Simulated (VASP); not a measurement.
Level of theory: PBE GGA, VASP's PBE PAW potentials (set 64) (plane waves; VASP 6.6.1).

The input files of a VASP run:

**KPOINTS**
```
Automatic mesh
0
Gamma
8 8 8
0 0 0
```

**INCAR**
```
SYSTEM = MgSe
PREC = Accurate
ENCUT = 400
EDIFF = 1E-8
NELM = 100
ALGO = Normal
LREAL = .FALSE.
LASPH = .TRUE.
ISMEAR = 0
SIGMA = 0.05
GGA = PE
LMAXMIX = 4
LWAVE = .FALSE.
LCHARG = .FALSE.
IBRION = 1
ISIF = 2
NSW = 30
EDIFFG = -0.001
```

**POSCAR**
```
MgSe
1
    0.0000000000     2.7518329873     2.7518329873
    2.7518329873     0.0000000000     2.7518329873
    2.7518329873     2.7518329873     0.0000000000
Mg Se
1 1
Direct
  0.0000000000   0.0000000000   0.0000000000
  0.5000000000   0.5000000000   0.5000000000
```

POTCAR, in this order: Mg Se (PBE.64 set). Program: vasp_std.

The run wrote:

OUTCAR:
```
 ion  position               nearest neighbor table
   1  0.000  0.000  0.000-   2 2.75   2 2.75   2 2.75   2 2.75   2 2.75   2 2.75
   2  0.500  0.500  0.500-   1 2.75   1 2.75   1 2.75   1 2.75   1 2.75   1 2.75
  LATTYP: Found a face centered cubic cell.
 ALAT       =     5.5036659746
 Subroutine PRICEL returns:
 Original cell was already a primitive cell.
 Subroutine GETGRP returns: Found 48 space group operations
The static configuration has the point symmetry O_h .
The dynamic configuration has the point symmetry O_h .
 Subroutine INISYM returns: Found 48 space group operations
 Subroutine IBZKPT returns following result:
 Found     29 irreducible k-points:

 Following reciprocal coordinates:
            Coordinates               Weight
  0.000000  0.000000  0.000000      1.000000
  0.125000  0.000000  0.000000      8.000000
  0.250000  0.000000  0.000000      8.000000
  0.375000  0.000000  0.000000      8.000000
  0.500000  0.000000  0.000000      4.000000
  0.125000  0.125000  0.000000      6.000000
  0.250000  0.125000  0.000000     24.000000
  0.375000  0.125000  0.000000     24.000000
  0.500000  0.125000  0.000000     24.000000
...
```

**OSZICAR**
```
       N       E                     dE             d eps       ncg     rms          rms(c)
DAV:   1     0.183356078718E+02    0.18336E+02   -0.31870E+03   488   0.647E+02
DAV:   2    -0.704527943874E+01   -0.25381E+02   -0.24151E+02   592   0.901E+01
DAV:   3    -0.779961708904E+01   -0.75434E+00   -0.75434E+00   616   0.213E+01
DAV:   4    -0.780119509521E+01   -0.15780E-02   -0.15780E-02   672   0.108E+00
DAV:   5    -0.780119727771E+01   -0.21825E-05   -0.21825E-05   608   0.329E-02    0.295E+00
DAV:   6    -0.753462807294E+01    0.26657E+00   -0.56962E-01   512   0.351E+00    0.187E+00
DAV:   7    -0.749086274395E+01    0.43765E-01   -0.23369E-01   600   0.240E+00    0.935E-01
DAV:   8    -0.749028368867E+01    0.57906E-03   -0.95182E-03   536   0.707E-01    0.208E-01
DAV:   9    -0.749024823189E+01    0.35457E-04   -0.12738E-04   640   0.837E-02    0.125E-01
DAV:  10    -0.749026856712E+01   -0.20335E-04   -0.17296E-04   560   0.733E-02    0.272E-02
DAV:  11    -0.749026307736E+01    0.54898E-05   -0.23083E-05   536   0.236E-02    0.103E-02
DAV:  12    -0.749026319347E+01   -0.11612E-06   -0.21086E-06   616   0.852E-03    0.174E-03
DAV:  13    -0.749026315782E+01    0.35650E-07   -0.16935E-08   608   0.115E-03    0.799E-04
DAV:  14    -0.749026314881E+01    0.90159E-08   -0.13549E-08   312   0.583E-04
   1 F= -.74902631E+01 E0= -.74902631E+01  d E =-.749026E+01
```

OUTCAR:
```
------------------------ aborting loop because EDIFF is reached ----------------------------------------
  FORCE on cell =-STRESS in cart. coord.  units (eV):
  Direction    XX          YY          ZZ          XY          YZ          ZX
  --------------------------------------------------------------------------------------
  Total        0.0028560      0.0028560      0.0028560      0.0000000     -0.0000000      0.0000000
  in kB        0.1097911      0.1097911      0.1097911      0.0000000     -0.0000000      0.0000000
  external PRESSURE =       0.1097911 kB  Pullay stress =       0.0000000 kB
  volume of cell :       41.68
      direct lattice vectors                 reciprocal lattice vectors
     0.000000000  2.751832987  2.751832987    -0.181697073  0.181697073  0.181697073
     2.751832987  0.000000000  2.751832987     0.181697073 -0.181697073  0.181697073
     2.751832987  2.751832987  0.000000000     0.181697073  0.181697073 -0.181697073
 POSITION                                       TOTAL-FORCE (eV/Angst)
 -----------------------------------------------------------------------------------
      0.00000      0.00000      0.00000         0.000000      0.000000      0.000000
      2.75183      2.75183      2.75183        -0.000000     -0.000000     -0.000000
 -----------------------------------------------------------------------------------
    total drift:                                0.000000      0.000000      0.000000
  FREE ENERGIE OF THE ION-ELECTRON SYSTEM (eV)
  ---------------------------------------------------
  free  energy   TOTEN  =        -7.4902631488 eV

  energy  without entropy=       -7.4902631488  energy(sigma->0) =       -7.49026315

 reached required accuracy - stopping structural energy minimisation
```
(Selected blocks of OUTCAR.)

### OUTCAR
```
 val. band max:        2.9881775562   @ k =   0.0000   0.0000   0.0000

 cond. band min:       4.7414709340   @ k =   0.5000   0.5000   0.0000


 Fermi energy:         3.1930785779

 k-point     1 :       0.0000    0.0000    0.0000
  band No.  band energies     occupation
      1      -9.7990      2.00000
      2       2.9882      2.00000
      3       2.9882      2.00000
      4       2.9882      2.00000
      5       5.3949      0.00000
      6      10.4093      0.00000
      7      10.4093      0.00000
      8      10.4093      0.00000

 k-point     2 :       0.1250    0.0000    0.0000
  band No.  band energies     occupation
      1      -9.6729      2.00000
      2       1.7881      2.00000
      3       2.8933      2.00000
      4       2.8933      2.00000
      5       6.3712      0.00000
      6      10.0758      0.00000
      7      10.6171      0.00000
      8      10.6171      0.00000

 k-point     3 :       0.2500    0.0000    0.0000
  band No.  band energies     occupation
      1      -9.3361      2.00000
      2       0.0483      2.00000
      3       2.6873      2.00000
      4       2.6873      2.00000
      5       7.0119      0.00000
      6      10.0168      0.00000
      7      10.0168      0.00000
      8      10.6052      0.00000

 k-point     4 :       0.3750    0.0000    0.0000
  band No.  band energies     occupation
      1      -8.9368      2.00000
      2      -1.2905      2.00000
      3       2.5067      2.00000
      4       2.5067      2.00000
      5       6.8806      0.00000
      6       9.3030      0.00000
      7       9.3030      0.00000
      8      11.4373      0.00000

 k-point     5 :       0.5000    0.0000    0.0000
  band No.  band energies     occupation
      1      -8.7449      2.00000
      2      -1.8076      2.00000
      3       2.4380      2.00000
      4       2.4380      2.00000
      5       6.7795      0.00000
      6       9.0502      0.00000
      7       9.0502      0.00000
...
```

The compound is MgSe in the rock salt structure. It was relaxed first. The start is the result of an earlier pass.
